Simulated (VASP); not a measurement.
# Ca2H2IF (P4mm) in VASP: single point with PBEsol

Aim: the single point of Ca2H2IF with PBEsol.

Everything below comes from runs of VASP 6.6.1. Logs are shortened: lines on timing, memory, paths and dates and some standing lists are left out, and cuts for length are marked.

## 1. The cell of the first run

Symmetry: P4mm, No. 99, tetragonal system. Conventional cell: a = 3.706 Å, b = 3.706 Å, c = 7.566 Å, α = 90.00°, β = 90.00°, γ = 90.00°. Ca (site symmetry 4mm) has 4 H at 2.33 Å and 4 F at 2.66 Å within 3.1 Å. Ca (site symmetry 4mm) has 4 H at 2.16 Å and 1 F at 2.97 Å within 3.0 Å. Within 2.9 Å of H (site symmetry 2mm) lie 4 Ca at 2.16 to 2.33 Å and 4 H at 2.62 Å and 2 F at 2.62 Å. I (site symmetry 4mm) has 6 Ca at 3.18 to 4.33 Å and 4 H at 3.45 Å and 4 I at 3.71 Å and 4 F at 3.83 Å within 4.4 Å. Within 3.5 Å of F (site symmetry 4mm) lie 4 H at 2.62 Å and 5 Ca at 2.66 to 2.97 Å.

## 2. Single point, PBEsol

Contents of INCAR:

```
SYSTEM = Ca2H2IF
PREC     = Accurate       ! precision mode
ENCUT    = 520            ! plane-wave cutoff, eV
EDIFF    = 1E-6           ! SCF threshold, eV
ISMEAR   = 0              ! smearing method
SIGMA    = 0.01           ! smearing width, eV
LREAL    = .False.        ! projectors in reciprocal space
LASPH    = .True.         ! aspherical terms in the spheres
NELM     = 100            ! most SCF steps
ALGO     = Normal         ! electronic algorithm
ISIF     = 2              ! what is computed and relaxed
LWAVE    = .False.        ! write WAVECAR
LCHARG   = .False.        ! write CHGCAR
GGA      = PS             ! functional
NBANDS   = 27             ! bands
```

Contents of KPOINTS:

```
regular mesh
0
Gamma
  6 6 4
  0 0 0
```

Contents of POSCAR:

```
Ca2H2IF
1.0
    3.7060322460      0.0000000000      0.0000000000
    0.0000000000      3.7060322460      0.0000000000
    0.0000000000      0.0000000000      7.5657909900
Ca H I F
2 2 1 1
Direct
    0.0000000000      0.5000000000      0.2035037870
    0.5000000000      0.0000000000      0.8689379171
    0.5000000000      0.5000000000      0.0168497834
    0.0000000000      0.0000000000      0.0168497834
    0.0000000000      0.5000000000      0.6317887919
    0.5000000000      0.0000000000      0.2620699372
```

Potentials or basis: VASP PAW PBE potentials, release 64 (Ca_sv, H, I, F).

Started as:

```console
> cat potpaw_PBE.64/Ca_sv/POTCAR potpaw_PBE.64/H/POTCAR potpaw_PBE.64/I/POTCAR potpaw_PBE.64/F/POTCAR > POTCAR
> mpirun -np 1 vasp_std > vasp.out
```

OUTCAR:

```text
SYSTEM = Ca2H2IF
   PREC = Accurate
   ENCUT = 520
   EDIFF = 1E-6
   ISMEAR = 0
   LREAL = .False.
   LASPH = .True.
   NELM = 100
   ISIF = 2
   GGA = PS

 ion  position               nearest neighbor table
   1  0.000  0.500  0.204-   5 3.24
   2  0.500  0.000  0.869-   5 3.18   5 3.18   5 3.18   5 3.18
   3  0.500  0.500  0.017-
   4  0.000  0.000  0.017-
   5  0.000  0.500  0.632-   2 3.18   2 3.18   2 3.18   2 3.18   1 3.24
   6  0.500  0.000  0.262-

  LATTYP: Found a simple tetragonal cell.
 ALAT       =     3.7060322460
 C/A-ratio  =     2.0414800757

  Lattice vectors:

 A1 = (   3.7060322460,   0.0000000000,   0.0000000000)
 A2 = (   0.0000000000,   3.7060322460,   0.0000000000)
 A3 = (   0.0000000000,   0.0000000000,   7.5657909900)

Analysis of symmetry for initial positions (statically):
=====================================================================
 Subroutine PRICEL returns:
 Original cell was already a primitive cell.

 Routine SETGRP: Setting up the symmetry group for a
 simple tetragonal supercell.

 Subroutine GETGRP returns: Found  8 space group operations
 (whereof  4 operations were pure point group operations)
 out of a pool of 16 trial point group operations.

The static configuration has the point symmetry C_2v.
 The point group associated with its full space group is C_4v.

Analysis of symmetry for dynamics (positions and initial velocities):
=====================================================================
 Subroutine PRICEL returns:
 Original cell was already a primitive cell.

 Routine SETGRP: Setting up the symmetry group for a
 simple tetragonal supercell.

 Subroutine GETGRP returns: Found  8 space group operations
 (whereof  4 operations were pure point group operations)
 out of a pool of 16 trial point group operations.

The dynamic configuration has the point symmetry C_2v.
 The point group associated with its full space group is C_4v.

 Subroutine INISYM returns: Found  8 space group operations
 (whereof  4 operations are pure point group operations),
 and found     1 'primitive' translations

----------------------------------------------------------------------------------------

                                     Primitive cell

  volume of cell :     103.9137

  direct lattice vectors                    reciprocal lattice vectors
     3.706032246  0.000000000  0.000000000     0.269830356  0.000000000  0.000000000
     0.000000000  3.706032246  0.000000000     0.000000000  0.269830356  0.000000000
     0.000000000  0.000000000  7.565790990     0.000000000  0.000000000  0.132173887

  length of vectors
     3.706032246  3.706032246  7.565790990     0.269830356  0.269830356  0.132173887

  position of ions in fractional coordinates (direct lattice)
     0.000000000  0.500000000  0.203503787
     0.500000000  0.000000000  0.868937917
     0.500000000  0.500000000  0.016849783
     0.000000000  0.000000000  0.016849783
     0.000000000  0.500000000  0.631788792
     0.500000000  0.000000000  0.262069937

  ion indices of the primitive-cell ions
   primitive index   ion index
                 1           1
                 2           2
                 3           3
                 4           4
                 5           5
                 6           6

----------------------------------------------------------------------------------------

 KPOINTS: regular mesh

Automatic generation of k-mesh.
 Grid dimensions read from file:
 generate k-points for:    6    6    4

 Generating k-lattice:

  Cartesian coordinates                     Fractional coordinates (reciprocal lattice)
     0.044971726  0.000000000  0.000000000     0.166666667  0.000000000  0.000000000
     0.000000000  0.044971726  0.000000000     0.000000000  0.166666667  0.000000000
     0.000000000  0.000000000  0.033043472     0.000000000  0.000000000  0.250000000

  Length of vectors
     0.044971726  0.044971726  0.033043472

  Shift w.r.t. Gamma in fractional coordinates (k-lattice)
     0.000000000  0.000000000  0.000000000

 Subroutine IBZKPT returns following result:
 ===========================================

 Found     30 irreducible k-points:

 Following reciprocal coordinates:
            Coordinates               Weight
  0.000000  0.000000  0.000000      1.000000
  0.166667  0.000000  0.000000      4.000000
  0.333333  0.000000  0.000000      4.000000
  0.500000  0.000000  0.000000      2.000000
  0.166667  0.166667  0.000000      4.000000
  0.333333  0.166667  0.000000      8.000000
[... 16 lines left out ...]
  0.333333  0.000000  0.500000      4.000000
  0.500000  0.000000  0.500000      2.000000
 [... further k-points ...]
   k-points           NKPTS =     30   k-points in BZ     NKDIM =     30   number of bands    NBANDS=     27
   number of dos      NEDOS =    301   number of ions     NIONS =      6
   total plane-waves  NPLWV =  43904
   dimension x,y,z NGX =    28 NGY =   28 NGZ =   56
   dimension x,y,z NGXF=    56 NGYF=   56 NGZF=  112
   ions per type =               2   2   1   1
   NGX,Y,Z   is equivalent  to a cutoff of  12.56, 12.56, 12.31 a.u.
   NGXF,Y,Z  is equivalent  to a cutoff of  25.12, 25.12, 24.61 a.u.
 SYSTEM =  Ca2H2IF
   PREC   = accura    normal or accurate (medium, high low for compatibility)
   ISTART =      0    job   : 0-new  1-cont  2-samecut
   ICHARG =      2    charge: 1-file 2-atom 10-const
   ISPIN  =      1    spin polarized calculation?
   LNONCOLLINEAR =      F non collinear calculations
   LSORBIT =      F    spin-orbit coupling
   LASPH  =      T    aspherical Exc in radial PAW
   ENCUT  =  520.0 eV  38.22 Ry    6.18 a.u.   6.89  6.89 14.07*2*pi/ulx,y,z
   NELM   =    100;   NELMIN=  2; NELMDL= -5     # of ELM steps
   EDIFF  = 0.1E-05   stopping-criterion for ELM
   LREAL  =      F    real-space projection
   EDIFFG = 0.1E-04   stopping-criterion for IOM
   NSW    =      0    number of steps for IOM
   IBRION =     -1    ionic relax: 0-MD 1-quasi-New 2-CG
   NFREE  =      0    steps in history (QN), initial steepest desc. (CG)
   ISIF   =      2    stress and relaxation
   ISYM   =      2    0-nonsym 1-usesym 2-fastsym
   POTIM  = 0.5000    time-step for ionic-motion
   TEBEG  =    0.0;   TEEND  =   0.0 temperature during run
   PSTRESS=    0.0 pullay stress
   NELECT =      36.0000    total number of electrons
   NUPDOWN=      -1.0000    fix difference up-down
   EMIN   =  10.00;   EMAX   =-10.00  energy-range for DOS
   EFERMI =   0.00;   METHOD = LEGACY
   ISMEAR =     0;   SIGMA  =   0.01  broadening in eV -4-tet -1-fermi 0-gaus
   EFERMI_NEDOS =   21; number of points for ismear=-14 and -15
   IALGO  =     38    algorithm
   IMIX   =      4    mixing-type and parameters
     AMIX     =   0.40;   BMIX     =  1.00
     AMIX_MAG =   1.60;   BMIX_MAG =  1.00
  volume/ion in A,a.u.               =      17.32       116.87
  Fermi-wavevector in a.u.,A,eV,Ry     =   1.149789  2.172786 17.987098  1.322014
  Thomas-Fermi vector in A             =   2.286456
   LORBIT       =      0    0 simple, 1 ext, 2 COOP (PROOUT), +10 PAW based schemes
   GGA     = PS    functional components
   LHFCALC =     F    Hartree Fock is set to
   AEXX    =    0.0000 exact exchange contribution
   IVDW    =     0    specifies the selected vdW correction
   LEPSILON=     F    determine dielectric tensor
   LRPA    =     F    only Hartree local field effects (RPA)
 non-spin polarized calculation
 Gauss-broadening in eV      SIGMA  =   0.01
  energy-cutoff  :      520.00
  volume of cell :      103.91
 maximum number of plane-waves:      2832
 NGX is ok and might be reduce to    28
   NGX = 13   NGY = 13   NGZ = 29

 number of electron      35.9999983 magnetization

 Free energy of the ion-electron system (eV)
  ---------------------------------------------------
  ext. energy  EPLUGINS =         0.00000000
  ---------------------------------------------------
  free energy    TOTEN  =       -23.95422344 eV

  energy without entropy =      -23.95422344  energy(sigma->0) =      -23.95422344

 E-fermi :   2.4309     XC(G=0):  -9.3117

 val. band max:        2.3736034413   @ k =   0.5000   0.0000   0.0000
 cond. band min:       5.3428032842   @ k =   0.5000   0.5000   0.0000
 fundamental gap:      2.9691998429
 Fermi energy:         2.4308715113

 k-point     1 :       0.0000    0.0000    0.0000
  band No.  band energies     occupation
      1     -37.0797      2.00000
      2     -36.3424      2.00000
      3     -19.1573      2.00000
      4     -18.2053      2.00000
      5     -18.0795      2.00000
      6     -18.0795      2.00000
[... 19 lines left out ...]
     26       8.4736      0.00000
     27       8.8936      0.00000

 k-point     2 :       0.1667    0.0000    0.0000
  band No.  band energies     occupation
      1     -37.0769      2.00000
      2     -36.3394      2.00000
      3     -19.2217      2.00000
      4     -18.2116      2.00000
      5     -18.0747      2.00000
      6     -18.0190      2.00000
[... 19 lines left out ...]
     26       8.7883      0.00000
     27       9.1362      0.00000

 k-point     3 :       0.3333    0.0000    0.0000
  band No.  band energies     occupation
      1     -37.0712      2.00000
      2     -36.3334      2.00000
      3     -19.3391      2.00000
      4     -18.2052      2.00000
      5     -18.0650      2.00000
      6     -17.9293      2.00000
[... 19 lines left out ...]
     26       8.8034      0.00000
     27       9.2560      0.00000

 k-point     4 :       0.5000    0.0000    0.0000
  band No.  band energies     occupation
      1     -37.0684      2.00000
      2     -36.3304      2.00000
      3     -19.3933      2.00000
      4     -18.1991      2.00000
      5     -18.0602      2.00000
      6     -17.8919      2.00000
[... 19 lines left out ...]
     26       9.0531      0.00000
     27       9.1120      0.00000
[... 516 lines left out ...]
      4     -18.2106      2.00000
      5     -18.0747      2.00000
      6     -18.0189      2.00000
[... 19 lines left out ...]
     26       8.8996      0.00000
     27       9.0224      0.00000

 k-point    23 :       0.3333    0.0000    0.5000
  band No.  band energies     occupation
      1     -37.0712      2.00000
      2     -36.3334      2.00000
      3     -19.3394      2.00000
      4     -18.2058      2.00000
      5     -18.0650      2.00000
      6     -17.9293      2.00000
[... 19 lines left out ...]
     26       8.5819      0.00000
     27       9.1764      0.00000

 k-point    24 :       0.5000    0.0000    0.5000
  band No.  band energies     occupation
      1     -37.0684      2.00000
      2     -36.3304      2.00000
      3     -19.3935      2.00000
      4     -18.2006      2.00000
      5     -18.0602      2.00000
      6     -17.8918      2.00000
[... 19 lines left out ...]
     26       8.5793      0.00000
     27       9.1464      0.00000

 [... further k-points ...]
[... 5 lines left out ...]
  --------------------------------------------------------------------------------------
  -------------------------------------------------------------------------------------
  Total        0.0524696      0.0524696      0.0225980      0.0000000      0.0000000      0.0000000
  in kB        0.8089943      0.8089943      0.3484234      0.0000000      0.0000000      0.0000000
  external PRESSURE =       0.6554706 kB  Pullay stress =       0.0000000 kB

 VOLUME and BASIS-vectors are now :
 -----------------------------------------------------------------------------
  energy-cutoff  :      520.00
  volume of cell :      103.91
      direct lattice vectors                 reciprocal lattice vectors
     3.706032246  0.000000000  0.000000000     0.269830356  0.000000000  0.000000000
     0.000000000  3.706032246  0.000000000     0.000000000  0.269830356  0.000000000
     0.000000000  0.000000000  7.565790990     0.000000000  0.000000000  0.132173887

 POSITION                                       TOTAL-FORCE (eV/Angst)
 -----------------------------------------------------------------------------------
      0.00000      1.85302      1.53967         0.000000      0.000000      0.010564
      1.85302      0.00000      6.57420         0.000000      0.000000     -0.008256
      1.85302      1.85302      0.12748         0.000000      0.000000      0.000592
      0.00000      0.00000      0.12748         0.000000      0.000000      0.000592
      0.00000      1.85302      4.77998         0.000000      0.000000     -0.008986
      1.85302      0.00000      1.98277         0.000000      0.000000      0.005493
 -----------------------------------------------------------------------------------
    total drift:                                0.000000      0.000000      0.001118

  FREE ENERGIE OF THE ION-ELECTRON SYSTEM (eV)
  ---------------------------------------------------
  free  energy   TOTEN  =       -23.9542234386 eV

  energy  without entropy=      -23.9542234386  energy(sigma->0) =      -23.95422344
```

Run time: 53 s. Hardware: 1 thread of Intel Xeon Platinum 8559C (Emerald Rapids), shared host; peak memory 0.25 GiB.

Results:

- Free energy: -23.9542 eV
- Pressure: 0.1 GPa
- Largest force: 0.011 eV/Å
- Band gap on the k mesh: 2.97 eV (least direct gap 3.53 eV)

Forces on the atoms (eV/Å):
```
Ca   0.000  0.000  0.011
Ca   0.000  0.000 -0.008
H    0.000  0.000  0.001
H    0.000  0.000  0.001
I    0.000  0.000 -0.009
F    0.000  0.000  0.005
```

Levels at points of the mesh, in eV from the valence-band top:
| k point | band 14 | band 15 | band 16 | band 17 | band 18 | band 19 | band 20 | band 21 | band 22 | band 23 |
| --- | --- | --- | --- | --- | --- | --- | --- | --- | --- | --- |
| (0.00, 0.00, 0.00) | -2.64 | -2.19 | -0.67 | -0.38 | -0.38 | 3.64 | 3.80 | 4.98 | 4.98 | 5.17 |
| (0.50, 0.00, 0.00) | -3.43 | -2.39 | -1.27 | -1.27 | 0.00 | 4.00 | 4.52 | 4.87 | 5.08 | 5.38 |
| (0.50, 0.50, 0.00) | -3.02 | -3.02 | -1.90 | -1.37 | -1.37 | 2.97 | 3.45 | 5.10 | 5.10 | 5.26 |
| (0.00, 0.00, 0.50) | -3.20 | -1.10 | -0.67 | -0.38 | -0.38 | 3.15 | 3.64 | 4.74 | 4.84 | 4.84 |
| (0.50, 0.00, 0.50) | -2.99 | -2.32 | -1.50 | -1.29 | -0.01 | 4.01 | 4.93 | 5.17 | 5.22 | 5.39 |
| (0.50, 0.50, 0.50) | -3.02 | -3.02 | -2.05 | -1.35 | -1.35 | 3.82 | 3.92 | 4.76 | 4.98 | 4.98 |

Caveat: the PAW data sets were made with another functional, which shifts forces and pressure a little; spin-orbit coupling is left out, which moves the levels of the heavy elements.
